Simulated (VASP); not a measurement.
# GeBrClF₂: constrained RPA: how the levels kept from screening move one pair's Coulomb integrals

GeBrClF₂, molecule in box, 5 atoms in the cell. PBE, constrained RPA for the effective Coulomb interaction; PAW potentials F_GW, Ge_d_GW, Cl_GW, Br_GW (PBE set).

Room added around the molecule (Å): 8; Target states: HOMO and LUMO; Empty bands asked for: 375; Cutoff of the response function (eV): 80.

## Input

INCAR.step1:
```
SYSTEM = GeBrClF2
ENCUT = 490 ; PREC = Accurate
ISMEAR = -1 ; SIGMA = 0.02
LASPH = .True. ; EDIFF = 1E-7
GGA = PE ; ALGO = Normal
NELM = 150 ; LWAVE = .True.
LCHARG = .False.
```

INCAR.step2, as INCAR.step1 but for:
```
- NELM = 150
+ NELM = 40
+ NELMIN = 12
+ NBANDS = 396
+ LOPTICS = .True.
```

INCAR.step3:
```
SYSTEM = GeBrClF2
ENCUT = 490 ; PREC = Accurate
ISMEAR = -1 ; SIGMA = 0.02
LASPH = .True. ; GGA = PE
ALGO = CRPA ; NBANDS = 396
ENCUTGW = 80 ; PRECFOCK = Fast
LOCALIZED_BASIS = BLOCH ; LWAVE = .False.
LCHARG = .False. ; NTARGET_STATES = 21 22
```

INCAR.step4, as INCAR.step3 but for:
```
+ NCRPA_BANDS = 21 22
```

INCAR.step5 to INCAR.step6 change the same tag again: NCRPA_BANDS = 20 21 22 23, 19 20 21 22 23 24.

KPOINTS:
```
k-points
0
Gamma
  1 1 1
```

POSCAR:
```
GeBrClF2
1.0
   10.4600000000      0.0000000000      0.0000000000
    0.0000000000     11.0100000000      0.0000000000
    0.0000000000      0.0000000000     10.8300000000
F Ge Cl Br
2 1 1 1
Direct
    0.6176481800      0.3631335100      0.5430424800
    0.4137954200      0.4904813800      0.6308079400
    0.5009464600      0.4630881100      0.5004755300
    0.3823518200      0.3793006400      0.3691920600
    0.5906501000      0.6368664900      0.4342151400
```

Commands (each step's output is kept before the next begins):
```
cat potpaw_PBE.64/F_GW/POTCAR potpaw_PBE.64/Ge_d_GW/POTCAR potpaw_PBE.64/Cl_GW/POTCAR potpaw_PBE.64/Br_GW/POTCAR > POTCAR
cp INCAR.step1 INCAR
mpirun -np 4 vasp_std > vasp.out
cp INCAR.step2 INCAR
mpirun -np 4 vasp_std > vasp.out
cp INCAR.step3 INCAR
mpirun -np 4 vasp_std > vasp.out
rm WFULL*.tmp
cp INCAR.step4 INCAR
mpirun -np 4 vasp_std > vasp.out
rm WFULL*.tmp
cp INCAR.step5 INCAR
mpirun -np 4 vasp_std > vasp.out
rm WFULL*.tmp
cp INCAR.step6 INCAR
mpirun -np 4 vasp_std > vasp.out
```

## Result

- Smallest screened Coulomb mean in the table (eV): 6.46
- Largest (eV): 6.49

The same integrals with different levels kept from screening:

| Transitions left out of the screening | Number of target states | Screened Coulomb mean (eV) | Screened exchange between states (eV) | Bare exchange between states (eV) |
|---|---|---|---|---|
| nothing | 2 | 6.46 | 0.17 | 0.27 |
| HOMO and LUMO (bands 21 to 22) | 2 | 6.47 | 0.19 | 0.27 |
| HOMO-1 to LUMO+1 (bands 20 to 23) | 2 | 6.47 | 0.19 | 0.27 |
| HOMO-2 to LUMO+2 (bands 19 to 24) | 2 | 6.49 | 0.19 | 0.27 |

Target levels:

| Band | Energy (eV) | Occupation |
|---|---|---|
| 21 | -7.62 | 1.00 |
| 22 | -2.91 | 0.00 |

Limits: another level lies only 0.07 eV from the targets, so small changes of the settings can swap it in.

VASP 6.6.1 took 214 s on 4 cores (Intel Xeon Platinum 8375C @ 2.90GHz (Ice Lake)), a shared host.
